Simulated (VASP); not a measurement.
A convergence study with VASP on MnSe (space group I4mm): a few settings are varied, all else stays as given below, so the limit is that of these other settings. The cell's lengths are 1 % over those of the tabulated start and one atom is moved, so it is off equilibrium.

```
CELL_PARAMETERS angstrom
      0.00000     2.76163     2.76163
      2.76163     0.00000     2.76163
      2.76163     2.76163     0.00000
ATOMIC_POSITIONS crystal
  Mn 0.00000 0.00000 0.00000
  Se 0.48903 0.51097 0.51097
```

Computed with PBEsol GGA, VASP's PBE PAW potentials (set 64) (plane waves; VASP). The last row used: LREAL = Auto, 600 eV cut-off, 10×10×10 Γ-centred mesh, first-order Methfessel-Paxton smearing of 0.10 eV, potentials Mn_pv Se.

The run was set up ferromagnetic (one Mn per cell, starting moment 4 μB); real MnSe orders antiferromagnetically. Other spin orders were not tried in this run.

| setting | E (eV/atom) | pressure (GPa) | largest force (eV/Å) | plane waves |
|---|---|---|---|---|
| ENCUT = 300, LREAL = .FALSE., PREC = Normal | -6.9560 | -7.02 | 0.094 | 531 |
| ENCUT = 400, LREAL = .FALSE., PREC = Normal | -6.9533 | -7.31 | 0.094 | 785 |
| ENCUT = 500, LREAL = .FALSE., PREC = Normal | -6.9539 | -6.84 | 0.094 | 1090 |
| ENCUT = 600, LREAL = .FALSE., PREC = Normal | -6.9539 | -6.82 | 0.094 | 1422 |
| ENCUT = 300, LREAL = .FALSE., PREC = Accurate | -6.9560 | -7.03 | 0.094 | 531 |
| ENCUT = 400, LREAL = .FALSE., PREC = Accurate | -6.9533 | -7.28 | 0.094 | 785 |
| ENCUT = 500, LREAL = .FALSE., PREC = Accurate | -6.9538 | -6.85 | 0.094 | 1090 |
| ENCUT = 600, LREAL = .FALSE., PREC = Accurate | -6.9538 | -6.84 | 0.094 | 1422 |
| ENCUT = 300, LREAL = Auto, PREC = Normal | -6.9558 | -7.03 | 0.093 | 531 |
| ENCUT = 400, LREAL = Auto, PREC = Normal | -6.9542 | -7.28 | 0.085 | 785 |
| ENCUT = 500, LREAL = Auto, PREC = Normal | -6.9545 | -6.95 | 0.097 | 1090 |
| ENCUT = 600, LREAL = Auto, PREC = Normal | -6.9544 | -6.93 | 0.096 | 1422 |
| ENCUT = 300, LREAL = Auto, PREC = Accurate | … | -7.03 | 0.094 | 531 |
| ENCUT = 400, LREAL = Auto, PREC = Accurate | -6.9536 | -7.27 | 0.087 | 785 |
| ENCUT = 500, LREAL = Auto, PREC = Accurate | -6.9541 | -6.85 | 0.091 | 1090 |
| ENCUT = 600, LREAL = Auto, PREC = Accurate | -6.9544 | -6.84 | 0.094 | 1422 |

**Question.** Complete the blanks.

**Answer.** 
- ENCUT = 300, LREAL = Auto, PREC = Accurate, E (eV/atom): -6.9562

Left out are rungs that failed or repeat a setting and relaxations that didn't move; long series are thinned to 24 rows.

The structure comes from a computed database's MnSe entry (space group no. 225); how it stands against other phases isn't given here. The cell was not relaxed at this level, it is distorted from the ideal structure.
